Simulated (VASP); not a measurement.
# BiBrO (P1) in VASP: single point with r2SCAN

Aim: the single point of BiBrO with r2SCAN.

All numbers are computed with VASP 6.6.1; they aren't measurements. Logs are shortened: lines on timing, memory, paths and dates and some standing lists are left out, and cuts for length are marked.

### 1 The cell of the first run

The typed cell holds 6 atoms: a = 3.947 Å, b = 3.958 Å, c = 8.219 Å, α = 90.48°, β = 89.39°, γ = 89.89°.

### 2 Single point, r2SCAN

Input file POSCAR:

```
BiBrO
1.0
    3.9465010000      0.0037200000      0.0212450000
    0.0037200000      3.9580780000     -0.0167230000
    0.0438220000     -0.0344940000      8.2187270000
O Br Bi
2 2 2
Direct
    0.0015470000      0.9841970000      0.0062300000
    0.5113300000      0.5148070000      0.9978880000
    0.0053610000      0.4902680000      0.6498880000
    0.4861090000      0.0029860000      0.3593660000
    0.0159790000      0.4923020000      0.1445550000
    0.4997440000      0.9854670000      0.8518870000
```

Input file INCAR.step1:

```
SYSTEM = BiBrO
ALGO = Normal
EDIFF = 1E-4
ENCUT = 520
GGA = PE
ISMEAR = -5
LASPH = .TRUE.
LCHARG = .FALSE.
LREAL = .FALSE.
LWAVE = .TRUE.
NBANDS = 37
NELM = 100
PREC = Accurate
SIGMA = 0.0716
```

Input file INCAR.step2:

```
SYSTEM = BiBrO
ALGO = Normal
EDIFF = 1E-7
ENCUT = 520
ISIF = 2
ISMEAR = -1
ISTART = 1
LASPH = .TRUE.
LCHARG = .FALSE.
LMIXTAU = .TRUE.
LORBIT = 10
LREAL = .FALSE.
LWAVE = .FALSE.
METAGGA = R2SCAN
NBANDS = 37
NELM = 100
PREC = Accurate
SIGMA = 0.0716
```

Input file KPOINTS:

```
Automatic mesh
0
Gamma
  5 5 3
  0 0.5 0
```

Potentials or basis: VASP PAW PBE potentials, release 64 (O, Br, Bi_d).

Command:

```bash
$ cat potpaw_PBE.64/O/POTCAR potpaw_PBE.64/Br/POTCAR potpaw_PBE.64/Bi_d/POTCAR > POTCAR
$ cp INCAR.step1 INCAR
$ mpirun -np 1 vasp_std > vasp.out
$ cp INCAR.step2 INCAR
$ mpirun -np 1 vasp_std > vasp.out
```

OUTCAR:

```text
SYSTEM = BiBrO
   EDIFF = 1E-7
   ENCUT = 520
   ISIF = 2
   ISMEAR = -1
   ISTART = 1
   LASPH = .TRUE.
   LORBIT = 10
   LREAL = .FALSE.
   METAGGA = R2SCAN
   NELM = 100
   PREC = Accurate

 ion  position               nearest neighbor table
   1  0.002  0.984  0.006-   5 2.26   5 2.30   6 2.33   6 2.36
   2  0.511  0.515  0.998-   6 2.23   5 2.29   5 2.34   6 2.41
   3  0.005  0.490  0.650-   6 3.23   6 3.23   6 3.27   6 3.28
   4  0.486  0.003  0.359-   5 3.23   5 3.27   5 3.35
   5  0.016  0.492  0.145-   1 2.26   2 2.29   1 2.30   2 2.34   4 3.23   4 3.27   4 3.35   6 3.64
                             6 3.64   6 3.73   6 3.74
   6  0.500  0.985  0.852-   2 2.23   1 2.33   1 2.36   2 2.41   3 3.23   3 3.23   3 3.27   3 3.28
                             5 3.64   5 3.64   5 3.73   5 3.74

  LATTYP: Found a triclinic cell.
 ALAT       =    11.3341182548
 B/A-ratio  =     0.3482017611
 C/A-ratio  =     0.3492212616
 COS(alpha) =     0.0018596676
 COS(beta)  =     0.0073984685
 COS(gamma) =     0.6886365633

  Lattice vectors:

 A1 = (  -7.8491800000,  -0.0419340000,   8.1762370000)
 A2 = (  -3.9465010000,  -0.0037200000,  -0.0212450000)
 A3 = (  -0.0037200000,  -3.9580780000,   0.0167230000)

Analysis of symmetry for initial positions (statically):
=====================================================================
 Subroutine PRICEL returns:
 Original cell was already a primitive cell.

 Routine SETGRP: Setting up the symmetry group for a
 triclinic supercell.

 Subroutine GETGRP returns: Found  1 space group operations
 (whereof  1 operations were pure point group operations)
 out of a pool of  2 trial point group operations.

The static configuration has the point symmetry C_1 .

Analysis of symmetry for dynamics (positions and initial velocities):
=====================================================================
 Subroutine PRICEL returns:
 Original cell was already a primitive cell.

 Routine SETGRP: Setting up the symmetry group for a
 triclinic supercell.

 Subroutine GETGRP returns: Found  1 space group operations
 (whereof  1 operations were pure point group operations)
 out of a pool of  2 trial point group operations.

The dynamic configuration has the point symmetry C_1 .

 Subroutine INISYM returns: Found  1 space group operations
 (whereof  1 operations are pure point group operations),
 and found     1 'primitive' translations

----------------------------------------------------------------------------------------

                                     Primitive cell

  volume of cell :     128.3750

  direct lattice vectors                    reciprocal lattice vectors
     3.946501000  0.003720000  0.021245000     0.253396523 -0.000243868 -0.001352126
     0.003720000  3.958078000 -0.016723000    -0.000243867  0.252652591  0.001061683
     0.043822000 -0.034494000  8.218727000    -0.000655514  0.000514714  0.121679000

  length of vectors
     3.946559936  3.958115076  8.218916212     0.253400248  0.252654939  0.121681854

  position of ions in fractional coordinates (direct lattice)
     0.001547000  0.984197000  0.006230000
     0.511330000  0.514807000  0.997888000
     0.005361000  0.490268000  0.649888000
     0.486109000  0.002986000  0.359366000
     0.015979000  0.492302000  0.144555000
     0.499744000  0.985467000  0.851887000

  ion indices of the primitive-cell ions
   primitive index   ion index
                 1           1
                 2           2
                 3           3
                 4           4
                 5           5
                 6           6

----------------------------------------------------------------------------------------

 KPOINTS: Automatic mesh

Automatic generation of k-mesh.
 Grid dimensions read from file:
 generate k-points for:    5    5    3

 Generating k-lattice:

  Cartesian coordinates                     Fractional coordinates (reciprocal lattice)
     0.050679305 -0.000048774 -0.000270425     0.200000000  0.000000000  0.000000000
    -0.000048773  0.050530518  0.000212337     0.000000000  0.200000000  0.000000000
    -0.000218505  0.000171571  0.040559667     0.000000000  0.000000000  0.333333333

  Length of vectors
     0.050680050  0.050530988  0.040560618

  Shift w.r.t. Gamma in fractional coordinates (k-lattice)
     0.000000000  0.500000000  0.000000000

 Subroutine IBZKPT returns following result:
 ===========================================

 Found     38 irreducible k-points:

 Following reciprocal coordinates:
            Coordinates               Weight
  0.000000  0.100000  0.000000      2.000000
  0.200000  0.100000  0.000000      2.000000
  0.400000  0.100000 -0.000000      2.000000
 -0.400000  0.100000  0.000000      2.000000
 -0.200000  0.100000 -0.000000      2.000000
 -0.000000  0.300000  0.000000      2.000000
[... 16 lines left out ...]
 -0.200000  0.300000  0.333333      2.000000
  0.000000  0.500000  0.333333      2.000000
 [... further k-points ...]
   k-points           NKPTS =     38   k-points in BZ     NKDIM =     38   number of bands    NBANDS=     37
   number of dos      NEDOS =    301   number of ions     NIONS =      6
   total plane-waves  NPLWV =  57600
   dimension x,y,z NGX =    30 NGY =   30 NGZ =   64
   dimension x,y,z NGXF=    60 NGYF=   60 NGZF=  128
   ions per type =               2   2   2
   NGX,Y,Z   is equivalent  to a cutoff of  12.64, 12.60, 12.95 a.u.
   NGXF,Y,Z  is equivalent  to a cutoff of  25.27, 25.20, 25.89 a.u.
 SYSTEM =  BiBrO
   PREC   = accura    normal or accurate (medium, high low for compatibility)
   ISTART =      1    job   : 0-new  1-cont  2-samecut
   ICHARG =      0    charge: 1-file 2-atom 10-const
   ISPIN  =      1    spin polarized calculation?
   LNONCOLLINEAR =      F non collinear calculations
   LSORBIT =      F    spin-orbit coupling
   LASPH  =      T    aspherical Exc in radial PAW
   ENCUT  =  520.0 eV  38.22 Ry    6.18 a.u.   7.34  7.36 15.28*2*pi/ulx,y,z
   NELM   =    100;   NELMIN=  2; NELMDL=  0     # of ELM steps
   EDIFF  = 0.1E-06   stopping-criterion for ELM
   LREAL  =      F    real-space projection
   EDIFFG = 0.1E-05   stopping-criterion for IOM
   NSW    =      0    number of steps for IOM
   IBRION =     -1    ionic relax: 0-MD 1-quasi-New 2-CG
   NFREE  =      0    steps in history (QN), initial steepest desc. (CG)
   ISIF   =      2    stress and relaxation
   ISYM   =      2    0-nonsym 1-usesym 2-fastsym
   POTIM  = 0.5000    time-step for ionic-motion
   TEBEG  =    0.0;   TEEND  =   0.0 temperature during run
   PSTRESS=    0.0 pullay stress
   NELECT =      56.0000    total number of electrons
   NUPDOWN=      -1.0000    fix difference up-down
   EMIN   =  10.00;   EMAX   =-10.00  energy-range for DOS
   EFERMI =   0.00;   METHOD = LEGACY
   ISMEAR =    -1;   SIGMA  =   0.07  broadening in eV -4-tet -1-fermi 0-gaus
   EFERMI_NEDOS =   21; number of points for ismear=-14 and -15
   IALGO  =     38    algorithm
   IMIX   =      4    mixing-type and parameters
     AMIX     =   0.40;   BMIX     =  1.00
     AMIX_MAG =   1.60;   BMIX_MAG =  1.00
  volume/ion in A,a.u.               =      21.40       144.39
  Fermi-wavevector in a.u.,A,eV,Ry     =   1.241587  2.346260 20.973918  1.541539
  Thomas-Fermi vector in A             =   2.375979
   LORBIT       =     10    0 simple, 1 ext, 2 COOP (PROOUT), +10 PAW based schemes
   METAGGA = R2SCAN    functional components
   LHFCALC =     F    Hartree Fock is set to
   AEXX    =    0.0000 exact exchange contribution
   IVDW    =     0    specifies the selected vdW correction
   LEPSILON=     F    determine dielectric tensor
   LRPA    =     F    only Hartree local field effects (RPA)
 non-spin polarized calculation
  energy-cutoff  :      520.00
  volume of cell :      128.38
 maximum number of plane-waves:      3483
 NGX is ok and might be reduce to    30
   NGX = 15   NGY = 15   NGZ = 31

 number of electron      55.9999997 magnetization

 Free energy of the ion-electron system (eV)
  ---------------------------------------------------
  ext. energy  EPLUGINS =         0.00000000
  ---------------------------------------------------
  free energy    TOTEN  =      -162.74141629 eV

  energy without entropy =     -162.74141629  energy(sigma->0) =     -162.74141629

 E-fermi :   5.0273     XC(G=0): -10.4050

 val. band max:        3.6074950489   @ k =  -0.0000   0.3000   0.0000
 cond. band min:       6.3365667990   @ k =   0.0000   0.1000   0.3333
 fundamental gap:      2.7290717501
 Fermi energy:         5.0273292989

 k-point     1 :       0.0000    0.1000    0.0000
  band No.  band energies     occupation
      1     -19.5973      2.00000
      2     -19.3870      2.00000
      3     -19.3692      2.00000
      4     -19.3450      2.00000
      5     -19.3034      2.00000
      6     -19.2872      2.00000
[... 29 lines left out ...]
     36      12.0730      0.00000
     37      13.0714      0.00000

 k-point     2 :       0.2000    0.1000    0.0000
  band No.  band energies     occupation
      1     -19.5868      2.00000
      2     -19.4044      2.00000
      3     -19.3705      2.00000
      4     -19.3417      2.00000
      5     -19.3153      2.00000
      6     -19.2736      2.00000
[... 29 lines left out ...]
     36      12.8271      0.00000
     37      13.8123      0.00000

 k-point     3 :       0.4000    0.1000   -0.0000
  band No.  band energies     occupation
      1     -19.5565      2.00000
      2     -19.4831      2.00000
      3     -19.3618      2.00000
      4     -19.3360      2.00000
      5     -19.3281      2.00000
      6     -19.2676      2.00000
[... 29 lines left out ...]
     36      13.4163      0.00000
     37      13.5439      0.00000
[... 761 lines left out ...]
 k-point    23 :      -0.2000    0.3000    0.3333
  band No.  band energies     occupation
      1     -19.5725      2.00000
      2     -19.4590      2.00000
      3     -19.3629      2.00000
      4     -19.3363      2.00000
      5     -19.3213      2.00000
      6     -19.2631      2.00000
[... 29 lines left out ...]
     36      13.6902      0.00000
     37      14.0702      0.00000

 k-point    24 :       0.0000    0.5000    0.3333
  band No.  band energies     occupation
      1     -19.5352      2.00000
      2     -19.4898      2.00000
      3     -19.3677      2.00000
      4     -19.3420      2.00000
      5     -19.3203      2.00000
      6     -19.2732      2.00000
[... 29 lines left out ...]
     36      13.4341      0.00000
     37      13.6474      0.00000

 [... further k-points ...]
[... 5 lines left out ...]
  --------------------------------------------------------------------------------------
  -------------------------------------------------------------------------------------
  Total       -0.1808954      0.6210252      0.4569795     -0.1065340     -0.4061079     -0.5546061
  in kB       -2.2576555      7.7506703      5.7033076     -1.3295913     -5.0684070     -6.9217301
  external PRESSURE =       3.7321075 kB  Pullay stress =       0.0000000 kB

 VOLUME and BASIS-vectors are now :
 -----------------------------------------------------------------------------
  energy-cutoff  :      520.00
  volume of cell :      128.38
      direct lattice vectors                 reciprocal lattice vectors
     3.946501000  0.003720000  0.021245000     0.253396523 -0.000243868 -0.001352126
     0.003720000  3.958078000 -0.016723000    -0.000243867  0.252652591  0.001061683
     0.043822000 -0.034494000  8.218727000    -0.000655514  0.000514714  0.121679000

 POSITION                                       TOTAL-FORCE (eV/Angst)
 -----------------------------------------------------------------------------------
      0.01004      3.89532      0.03478         0.144616      0.557474     -0.555689
      2.06361      2.00513      8.20362        -0.221557     -0.808365      0.127136
      0.05146      1.91812      5.33317        -0.025344      0.147243      0.609867
      1.93419      0.00123      2.96381         0.085187     -0.062938     -0.700833
      0.07123      1.94364      1.18016        -0.153121      0.034263      1.334256
      2.01324      3.87303      6.99556         0.170219      0.132322     -0.814738
 -----------------------------------------------------------------------------------
    total drift:                               -0.000556     -0.000472      0.000924

  FREE ENERGIE OF THE ION-ELECTRON SYSTEM (eV)
  ---------------------------------------------------
  free  energy   TOTEN  =      -162.7414162931 eV

  energy  without entropy=     -162.7414162897  energy(sigma->0) =     -162.74141629

 total charge

# of ion       s       p       d       tot
------------------------------------------
    1        1.580   3.448   0.000   5.029
    2        1.580   3.451   0.000   5.031
    3        1.612   3.268   0.010   4.891
    4        1.610   3.271   0.009   4.890
    5        1.622   0.815  10.009  12.447
    6        1.623   0.807  10.004  12.434
--------------------------------------------------
tot          9.629  15.061  20.032  44.722
```

Wall time 4.7 min (1 thread of AMD EPYC 9R45 (Zen 5), shared host); peak memory 0.31 GiB.

Results:

- Free energy: -162.7414 eV
- Pressure: 0.4 GPa
- Largest force: 1.343 eV/Å
- Band gap on the k mesh: 2.73 eV (least direct gap 2.83 eV)
- Valence electrons inside the program's atomic spheres: O 5.03; Br 4.89; Bi 12.45, 12.43

Forces in eV/Å, atoms in the order of the input:
```
O    0.145  0.557 -0.556
O   -0.222 -0.808  0.127
Br  -0.025  0.147  0.610
Br   0.085 -0.063 -0.701
Bi  -0.153  0.034  1.334
Bi   0.170  0.132 -0.815
```

Stress tensor (GPa, compression positive):
```
-0.23 -0.13 -0.69
-0.13  0.78 -0.51
-0.69 -0.51  0.57
```

Caveat: the PAW data sets were made with another functional, which shifts forces and pressure a little; spin-orbit coupling is left out, which moves the levels of the heavy elements; a shifted mesh leaves out Γ, where band edges can lie. A k mesh can miss the band edges.
